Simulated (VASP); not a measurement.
All values below come from PBE GGA, VASP's PBE PAW potentials (set 64) (plane waves; VASP).

Input for VASP

**KPOINTS**
```
Regular mesh
0
gamma
  8 8 8
```

### POSCAR
```
KF
1
    0.0000000000     2.7285000000     2.7285000000
    2.7285000000     0.0000000000     2.7285000000
    2.7285000000     2.7285000000     0.0000000000
K F
1 1
Direct
  0.0000000000   0.0000000000   0.0000000000
  0.5000000000   0.5000000000   0.5000000000
```

### INCAR
```
ISIF = 2   # forces and stress, cell fixed
PREC = Accurate
LASPH = T   # aspherical one-centre terms
EDIFF = 1E-6
LCHARG = F
LWAVE = F
LREAL = F   # projection in real space or not
ENCUT = 520   # plane-wave cut-off (eV)
ISMEAR = 1   # Methfessel-Paxton
GGA = PE   # PBE
NELM = 100
SYSTEM = KF
ALGO = Normal   # blocked Davidson
SIGMA = 0.2
```

POTCAR, in this order: K_sv F (PBE.64 set). Program: vasp_std.

The run wrote:

File OUTCAR:
```
 ion  position               nearest neighbor table
   1  0.000  0.000  0.000-   2 2.73   2 2.73   2 2.73   2 2.73   2 2.73   2 2.73
   2  0.500  0.500  0.500-   1 2.73   1 2.73   1 2.73   1 2.73   1 2.73   1 2.73
  LATTYP: Found a face centered cubic cell.
 ALAT       =     5.4570000000
 Subroutine PRICEL returns:
 Original cell was already a primitive cell.
 Subroutine GETGRP returns: Found 48 space group operations
The static configuration has the point symmetry O_h .
The dynamic configuration has the point symmetry O_h .
 Subroutine INISYM returns: Found 48 space group operations
 Subroutine IBZKPT returns following result:
 Found     29 irreducible k-points:

 Following reciprocal coordinates:
            Coordinates               Weight
  0.000000  0.000000  0.000000      1.000000
  0.125000  0.000000  0.000000      8.000000
  0.250000  0.000000  0.000000      8.000000
  0.375000  0.000000  0.000000      8.000000
  0.500000  0.000000  0.000000      4.000000
  0.125000  0.125000  0.000000      6.000000
  0.250000  0.125000  0.000000     24.000000
  0.375000  0.125000  0.000000     24.000000
  0.500000  0.125000  0.000000     24.000000
...
```

### OSZICAR
```
       N       E                     dE             d eps       ncg     rms          rms(c)
DAV:   1     0.113358033600E+03    0.11336E+03   -0.83562E+03   696   0.128E+03
DAV:   2    -0.487673244632E+01   -0.11823E+03   -0.10830E+03   904   0.321E+02
DAV:   3    -0.942612792021E+01   -0.45494E+01   -0.45469E+01   904   0.596E+01
DAV:   4    -0.956256194613E+01   -0.13643E+00   -0.13617E+00  1044   0.828E+00
DAV:   5    -0.956384956675E+01   -0.12876E-02   -0.12876E-02   868   0.104E+00    0.625E+00
DAV:   6    -0.831402917907E+01    0.12498E+01   -0.44414E+00   760   0.178E+01    0.357E+00
DAV:   7    -0.828548324839E+01    0.28546E-01   -0.12308E-01   928   0.311E+00    0.212E+00
DAV:   8    -0.828111682948E+01    0.43664E-02   -0.57867E-02   760   0.280E+00    0.205E-01
DAV:   9    -0.828293837335E+01   -0.18215E-02   -0.62268E-03   944   0.647E-01    0.122E-01
DAV:  10    -0.828351638056E+01   -0.57801E-03   -0.85758E-04   756   0.288E-01    0.607E-02
DAV:  11    -0.828365939136E+01   -0.14301E-03   -0.33558E-04   752   0.147E-01    0.193E-02
DAV:  12    -0.828365252929E+01    0.68621E-05   -0.58024E-05   888   0.631E-02    0.726E-03
DAV:  13    -0.828365207996E+01    0.44933E-06   -0.52136E-06   756   0.223E-02
   1 F= -.82836521E+01 E0= -.82939145E+01  d E =0.307873E-01
```

### OUTCAR
```
------------------------ aborting loop because EDIFF is reached ----------------------------------------
  FORCE on cell =-STRESS in cart. coord.  units (eV):
  Direction    XX          YY          ZZ          XY          YZ          ZX
  --------------------------------------------------------------------------------------
  Total       -0.1571475     -0.1571475     -0.1571475      0.0000000      0.0000000     -0.0000000
  in kB       -6.1974952     -6.1974952     -6.1974952      0.0000000      0.0000000     -0.0000000
  external PRESSURE =      -6.1974952 kB  Pullay stress =       0.0000000 kB
  volume of cell :       40.63
      direct lattice vectors                 reciprocal lattice vectors
     0.000000000  2.728500000  2.728500000    -0.183250870  0.183250870  0.183250870
     2.728500000  0.000000000  2.728500000     0.183250870 -0.183250870  0.183250870
     2.728500000  2.728500000  0.000000000     0.183250870  0.183250870 -0.183250870
  FREE ENERGIE OF THE ION-ELECTRON SYSTEM (eV)
  ---------------------------------------------------
  free  energy   TOTEN  =        -8.2836520800 eV

  energy  without entropy=       -8.3144393994  energy(sigma->0) =       -8.29391452
```
(Selected blocks of OUTCAR.)

The compound is KF in the rock salt structure. The cell was not relaxed at this level. The run is one of a series of settings (ISMEAR = 1, SIGMA = 0.2 against the base run), some of them coarse on purpose. Methfessel-Paxton smearing this wide doesn't suit KF, an insulator: the Fermi level landed at the top of the valence band, which left fractional occupations there. The gap between the free energy and the energy without entropy is an artefact of this smearing, and the total energy and pressure are affected too.
